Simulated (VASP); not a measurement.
# LuSe (I4/mmm) in VASP: notebook

LuSe is run at these levels: PBEsol; tasks: single point.

Program: VASP 6.6.1. These are calculated values, not measurements. Logs are shortened: lines on timing, memory, paths and dates and some standing lists are left out, and cuts for length are marked.

### 1 The cell of the first run

Symmetry: I4/mmm, No. 139, tetragonal system. Conventional cell: a = 3.856 Å, b = 3.856 Å, c = 5.753 Å, α = 90.00°, β = 90.00°, γ = 90.00°. Lu (site symmetry 4/mmm) has 6 Se at 2.73 to 2.88 Å within 3.6 Å. Within 3.6 Å of Se (site symmetry 4/mmm) lie 6 Lu at 2.73 to 2.88 Å.

### 2 Single point, PBEsol (21.39 Å³/atom)

File INCAR:

```
SYSTEM = LuSe
  ALGO = Normal
  EDIFF = 1E-6
  ENCUT = 520
  GGA = PS
  ISIF = 2
  ISMEAR = 0
  LASPH = .TRUE.
  LCHARG = .FALSE.
  LREAL = .FALSE.
  LWAVE = .FALSE.
  NBANDS = 22
  NELM = 60
  PREC = Accurate
  SIGMA = 0.15
```

File KPOINTS:

```
k-points
0
G
  16 16 16
  0 0 0
```

File POSCAR:

```
LuSe
1.0
    0.0000000000      2.7267630695      2.8764623620
    2.7267630695      0.0000000000      2.8764623620
    2.7267630695      2.7267630695      0.0000000000
Lu Se
1 1
Direct
    0.5000000000      0.5000000000      0.5000000000
    0.0000000000      0.0000000000      0.0000000000
```

Potentials or basis: VASP PAW PBE potentials, release 64 (Lu, Se).

Command:

```
cat potpaw_PBE.64/Lu/POTCAR potpaw_PBE.64/Se/POTCAR > POTCAR
mpirun -np 1 vasp_std > vasp.out
```

OUTCAR:

```text
SYSTEM = LuSe
   EDIFF = 1E-6
   ENCUT = 520
   GGA = PS
   ISIF = 2
   ISMEAR = 0
   LASPH = .TRUE.
   LREAL = .FALSE.
   NELM = 60
   PREC = Accurate

 ion  position               nearest neighbor table
   1  0.500  0.500  0.500-   2 2.73   2 2.73   2 2.73   2 2.73   2 2.88   2 2.88
   2  0.000  0.000  0.000-   1 2.73   1 2.73   1 2.73   1 2.73   1 2.88   1 2.88

  LATTYP: Found a body centered tetragonal cell.
 ALAT       =     3.8562253143
 C/A-ratio  =     1.4918538869

  Lattice vectors:

 A1 = (  -2.7267630695,   0.0000000000,   2.8764623620)
 A2 = (   2.7267630695,   0.0000000000,   2.8764623620)
 A3 = (   0.0000000000,   2.7267630695,  -2.8764623620)

Analysis of symmetry for initial positions (statically):
=====================================================================
 Subroutine PRICEL returns:
 Original cell was already a primitive cell.

 Routine SETGRP: Setting up the symmetry group for a
 body centered tetragonal supercell.

 Subroutine GETGRP returns: Found 16 space group operations
 (whereof 16 operations were pure point group operations)
 out of a pool of 16 trial point group operations.

The static configuration has the point symmetry D_4h.

Analysis of symmetry for dynamics (positions and initial velocities):
=====================================================================
 Subroutine PRICEL returns:
 Original cell was already a primitive cell.

 Routine SETGRP: Setting up the symmetry group for a
 body centered tetragonal supercell.

 Subroutine GETGRP returns: Found 16 space group operations
 (whereof 16 operations were pure point group operations)
 out of a pool of 16 trial point group operations.

The dynamic configuration has the point symmetry D_4h.

 Subroutine INISYM returns: Found 16 space group operations
 (whereof 16 operations are pure point group operations),
 and found     1 'primitive' translations

----------------------------------------------------------------------------------------

                                     Primitive cell

  volume of cell :      42.7744

  direct lattice vectors                    reciprocal lattice vectors
     0.000000000  2.726763070  2.876462362    -0.183367600  0.183367600  0.173824628
     2.726763070  0.000000000  2.876462362     0.183367600 -0.183367600  0.173824628
     2.726763070  2.726763070  0.000000000     0.183367600  0.183367600 -0.173824628

  length of vectors
     3.963492470  3.963492470  3.856225314     0.312189614  0.312189614  0.312189614

  position of ions in fractional coordinates (direct lattice)
     0.500000000  0.500000000  0.500000000
     0.000000000  0.000000000  0.000000000

  ion indices of the primitive-cell ions
   primitive index   ion index
                 1           1
                 2           2

----------------------------------------------------------------------------------------

 KPOINTS: k-points

Automatic generation of k-mesh.
 Grid dimensions read from file:
 generate k-points for:   16   16   16

 Generating k-lattice:

  Cartesian coordinates                     Fractional coordinates (reciprocal lattice)
    -0.011460475  0.011460475  0.010864039     0.062500000  0.000000000  0.000000000
     0.011460475 -0.011460475  0.010864039     0.000000000  0.062500000  0.000000000
     0.011460475  0.011460475 -0.010864039     0.000000000  0.000000000  0.062500000

  Length of vectors
     0.019511851  0.019511851  0.019511851

  Shift w.r.t. Gamma in fractional coordinates (k-lattice)
     0.000000000  0.000000000  0.000000000

 Subroutine IBZKPT returns following result:
 ===========================================

 Found    349 irreducible k-points:

 Following reciprocal coordinates:
            Coordinates               Weight
  0.000000  0.000000  0.000000      1.000000
  0.062500  0.000000  0.000000      8.000000
  0.125000  0.000000  0.000000      8.000000
  0.187500  0.000000  0.000000      8.000000
  0.250000  0.000000  0.000000      8.000000
  0.312500  0.000000  0.000000      8.000000
[... 16 lines left out ...]
 -0.125000  0.062500  0.000000      8.000000
 -0.062500  0.062500  0.000000      4.000000
 [... further k-points ...]
   k-points           NKPTS =    349   k-points in BZ     NKDIM =    349   number of bands    NBANDS=     22
   number of dos      NEDOS =    301   number of ions     NIONS =      2
   total plane-waves  NPLWV =  27000
   dimension x,y,z NGX =    30 NGY =   30 NGZ =   30
   dimension x,y,z NGXF=    60 NGYF=   60 NGZF=   60
   ions per type =               1   1
   NGX,Y,Z   is equivalent  to a cutoff of  12.58, 12.58, 12.93 a.u.
   NGXF,Y,Z  is equivalent  to a cutoff of  25.17, 25.17, 25.87 a.u.
 SYSTEM =  LuSe
   PREC   = accura    normal or accurate (medium, high low for compatibility)
   ISTART =      0    job   : 0-new  1-cont  2-samecut
   ICHARG =      2    charge: 1-file 2-atom 10-const
   ISPIN  =      1    spin polarized calculation?
   LNONCOLLINEAR =      F non collinear calculations
   LSORBIT =      F    spin-orbit coupling
   LASPH  =      T    aspherical Exc in radial PAW
   ENCUT  =  520.0 eV  38.22 Ry    6.18 a.u.   7.37  7.37  7.17*2*pi/ulx,y,z
   NELM   =     60;   NELMIN=  2; NELMDL= -5     # of ELM steps
   EDIFF  = 0.1E-05   stopping-criterion for ELM
   LREAL  =      F    real-space projection
   EDIFFG = 0.1E-04   stopping-criterion for IOM
   NSW    =      0    number of steps for IOM
   IBRION =     -1    ionic relax: 0-MD 1-quasi-New 2-CG
   NFREE  =      0    steps in history (QN), initial steepest desc. (CG)
   ISIF   =      2    stress and relaxation
   ISYM   =      2    0-nonsym 1-usesym 2-fastsym
   POTIM  = 0.5000    time-step for ionic-motion
   TEBEG  =    0.0;   TEEND  =   0.0 temperature during run
   PSTRESS=    0.0 pullay stress
   NELECT =      31.0000    total number of electrons
   NUPDOWN=      -1.0000    fix difference up-down
   EMIN   =  10.00;   EMAX   =-10.00  energy-range for DOS
   EFERMI =   0.00;   METHOD = LEGACY
   ISMEAR =     0;   SIGMA  =   0.15  broadening in eV -4-tet -1-fermi 0-gaus
   EFERMI_NEDOS =   21; number of points for ismear=-14 and -15
   IALGO  =     38    algorithm
   IMIX   =      4    mixing-type and parameters
     AMIX     =   0.40;   BMIX     =  1.00
     AMIX_MAG =   1.60;   BMIX_MAG =  1.00
  volume/ion in A,a.u.               =      21.39       144.33
  Fermi-wavevector in a.u.,A,eV,Ry     =   1.470509  2.778858 29.421177  2.162395
  Thomas-Fermi vector in A             =   2.585757
   LORBIT       =      0    0 simple, 1 ext, 2 COOP (PROOUT), +10 PAW based schemes
   GGA     = PS    functional components
   LHFCALC =     F    Hartree Fock is set to
   AEXX    =    0.0000 exact exchange contribution
   IVDW    =     0    specifies the selected vdW correction
   LEPSILON=     F    determine dielectric tensor
   LRPA    =     F    only Hartree local field effects (RPA)
 non-spin polarized calculation
 Gauss-broadening in eV      SIGMA  =   0.15
  energy-cutoff  :      520.00
  volume of cell :       42.77
 maximum number of plane-waves:      1170
 NGX is ok and might be reduce to    30
   NGX = 15   NGY = 15   NGZ = 15

 number of electron      30.9999992 magnetization

 Free energy of the ion-electron system (eV)
  ---------------------------------------------------
  ext. energy  EPLUGINS =         0.00000000
  ---------------------------------------------------
  free energy    TOTEN  =       -11.98355215 eV

  energy without entropy =      -11.97248393  energy(sigma->0) =      -11.97801804

 E-fermi :   5.8333     XC(G=0): -11.3102

 val. band max:        5.8307797784   @ k =  -0.1875   0.1250   0.3125
 cond. band min:       5.8338018818   @ k =   0.0625   0.0000   0.0000
 fundamental gap:      0.0030221034
 Fermi energy:         5.8333172601

 k-point     1 :       0.0000    0.0000    0.0000
  band No.  band energies     occupation
      1     -51.4579      2.00000
      2     -22.1364      2.00000
      3     -22.1287      2.00000
      4     -22.1287      2.00000
      5     -10.0983      2.00000
      6      -0.3671      2.00000
[... 14 lines left out ...]
     21       6.8501      0.00000
     22      12.3700      0.00000

 k-point     2 :       0.0625    0.0000    0.0000
  band No.  band energies     occupation
      1     -51.4577      2.00000
      2     -22.1409      2.00000
      3     -22.1335      2.00000
      4     -22.1290      2.00000
      5     -10.0546      2.00000
      6      -0.3747      2.00000
[... 14 lines left out ...]
     21       7.1140      0.00000
     22      12.5600      0.00000

 k-point     3 :       0.1250    0.0000    0.0000
  band No.  band energies     occupation
      1     -51.4571      2.00000
      2     -22.1629      2.00000
      3     -22.1377      2.00000
      4     -22.1296      2.00000
      5      -9.9279      2.00000
      6      -0.4043      2.00000
[... 14 lines left out ...]
     21       7.8313      0.00000
     22      13.0821      0.00000

 k-point     4 :       0.1875    0.0000    0.0000
  band No.  band energies     occupation
      1     -51.4562      2.00000
      2     -22.1975      2.00000
      3     -22.1418      2.00000
      4     -22.1305      2.00000
      5      -9.7305      2.00000
      6      -0.4760      2.00000
[... 14 lines left out ...]
     21       8.7832      0.00000
     22      13.6709      0.00000

 k-point     5 :       0.2500    0.0000    0.0000
  band No.  band energies     occupation
      1     -51.4551      2.00000
      2     -22.2379      2.00000
      3     -22.1466      2.00000
      4     -22.1316      2.00000
      5      -9.4836      2.00000
      6      -0.6664      2.00000
[... 417 lines left out ...]
 k-point    22 :      -0.1875    0.0625    0.0000
  band No.  band energies     occupation
      1     -51.4556      2.00000
      2     -22.2174      2.00000
      3     -22.1500      2.00000
      4     -22.1275      2.00000
      5      -9.5974      2.00000
      6      -0.5472      2.00000
[... 14 lines left out ...]
     21       9.6571      0.00000
     22      13.8271      0.00000

 k-point    23 :      -0.1250    0.0625    0.0000
  band No.  band energies     occupation
      1     -51.4565      2.00000
      2     -22.1803      2.00000
      3     -22.1450      2.00000
      4     -22.1272      2.00000
      5      -9.8153      2.00000
      6      -0.4367      2.00000
[... 14 lines left out ...]
     21       8.7008      0.00000
     22      13.4703      0.00000

 k-point    24 :      -0.0625    0.0625    0.0000
  band No.  band energies     occupation
      1     -51.4573      2.00000
      2     -22.1519      2.00000
      3     -22.1407      2.00000
      4     -22.1277      2.00000
      5      -9.9732      2.00000
      6      -0.3922      2.00000
[... 14 lines left out ...]
     21       7.7778      0.00000
     22      12.8873      0.00000

 [... further k-points ...]
[... 5 lines left out ...]
  --------------------------------------------------------------------------------------
  -------------------------------------------------------------------------------------
  Total        1.2689811      1.2689811     -1.5741524      0.0000000      0.0000000     -0.0000000
  in kB       47.5315788     47.5315788    -58.9622231      0.0000000      0.0000000     -0.0000000
  external PRESSURE =      12.0336448 kB  Pullay stress =       0.0000000 kB

 VOLUME and BASIS-vectors are now :
 -----------------------------------------------------------------------------
  energy-cutoff  :      520.00
  volume of cell :       42.77
      direct lattice vectors                 reciprocal lattice vectors
     0.000000000  2.726763070  2.876462362    -0.183367600  0.183367600  0.173824628
     2.726763070  0.000000000  2.876462362     0.183367600 -0.183367600  0.173824628
     2.726763070  2.726763070  0.000000000     0.183367600  0.183367600 -0.173824628

 POSITION                                       TOTAL-FORCE (eV/Angst)
 -----------------------------------------------------------------------------------
      2.72676      2.72676      2.87646        -0.000000      0.000000      0.000000
      0.00000      0.00000      0.00000         0.000000      0.000000     -0.000000
 -----------------------------------------------------------------------------------
    total drift:                                0.000000     -0.000000      0.000000

  FREE ENERGIE OF THE ION-ELECTRON SYSTEM (eV)
  ---------------------------------------------------
  free  energy   TOTEN  =       -11.9835521496 eV

  energy  without entropy=      -11.9724839337  energy(sigma->0) =      -11.97801804
```

It took 8.5 min on 1 thread of Intel Xeon 8259CL, shared host; peak memory 0.47 GiB.

Results:

```yaml
Free_energy: -11.9836 eV
Pressure: 1.2 GPa
Band_gap_on_the_k_mesh: zero (an odd number of electrons rules out a gap without spin polarisation)
```

Stress tensor (GPa, compression positive):
```
 4.75  0.00  0.00
 0.00  4.75  0.00
 0.00  0.00 -5.90
```

Caveat: the stress differs along the axes, from -6 to 5 GPa; the PAW data sets were made with another functional, which shifts forces and pressure a little; spin-orbit coupling is left out, which moves the levels of the heavy elements.

### 3 Single point, PBEsol (20.96 Å³/atom)

This run uses another cell than the first one, of 20.96 Å³/atom.

INCAR is that of step 2.

KPOINTS is that of step 2.

File POSCAR:

```
LuSe
1.0
    0.0000000000      2.7388089989      2.7941329407
    2.7388089989      0.0000000000      2.7941329407
    2.7388089989      2.7388089989      0.0000000000
Lu Se
1 1
Direct
    0.5000000000      0.5000000000      0.5000000000
    0.0000000000      0.0000000000      0.0000000000
```

Potentials or basis: VASP PAW PBE potentials, release 64 (Lu, Se).

Command:

```
cat potpaw_PBE.64/Lu/POTCAR potpaw_PBE.64/Se/POTCAR > POTCAR
mpirun -np 1 vasp_std > vasp.out
```

Wall time 7.5 min (1 thread of Intel Xeon 8259CL, shared host); peak memory 0.46 GiB.

The run converged. Its results:

* Free energy: -12.0199 eV
* Pressure: 2.5 GPa
* Band gap on the k mesh: zero (an odd number of electrons rules out a gap without spin polarisation)

Stress tensor (GPa, compression positive):
```
 4.10  0.00  0.00
 0.00  4.10  0.00
 0.00  0.00 -0.58
```

Levels at points of the mesh, in eV from the Fermi level:
| k point | band 12 | band 13 | band 14 | band 15 | band 16 | band 17 | band 18 | band 19 | band 20 | band 21 |
| --- | --- | --- | --- | --- | --- | --- | --- | --- | --- | --- |
| (0.00, 0.00, 0.00) | -5.96 | -2.91 | -2.85 | -2.85 | -0.41 | -0.21 | -0.21 | 0.35 | 0.74 | 0.80 |
| (0.50, 0.00, 0.00) | -5.96 | -5.96 | -5.26 | -5.26 | 1.66 | 2.70 | 2.76 | 2.84 | 5.57 | 5.82 |
| (0.50, 0.50, 0.00) | -5.99 | -5.96 | -3.95 | -3.95 | -2.53 | 1.32 | 1.97 | 3.93 | 3.93 | 4.38 |
| (0.50, 0.00, 0.50) | -5.99 | -5.96 | -4.06 | -4.05 | -2.53 | 1.25 | 2.05 | 3.82 | 3.99 | 4.46 |

Caveat: the PAW data sets were made with another functional, which shifts forces and pressure a little; spin-orbit coupling is left out, which moves the levels of the heavy elements.

The gap in the log of VASP goes by the Fermi energy; the results here count the filled bands.